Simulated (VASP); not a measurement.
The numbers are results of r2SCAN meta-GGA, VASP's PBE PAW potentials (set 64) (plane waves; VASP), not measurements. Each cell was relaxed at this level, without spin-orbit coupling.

Problem. Which of these comes out without a gap?
A. KF, Fm-3m (225)
B. Sc, P6_3/mmc (194)
C. MoS2, P6_3/mmc (194)
D. BaS3, P-42_1m (113)

Solution. B, Sc, P6_3/mmc (194). The others have gaps of 1.74 eV (BaS3, P-42_1m (113)), 1.14 eV (MoS2, P6_3/mmc (194)), 6.91 eV (KF, Fm-3m (225)).
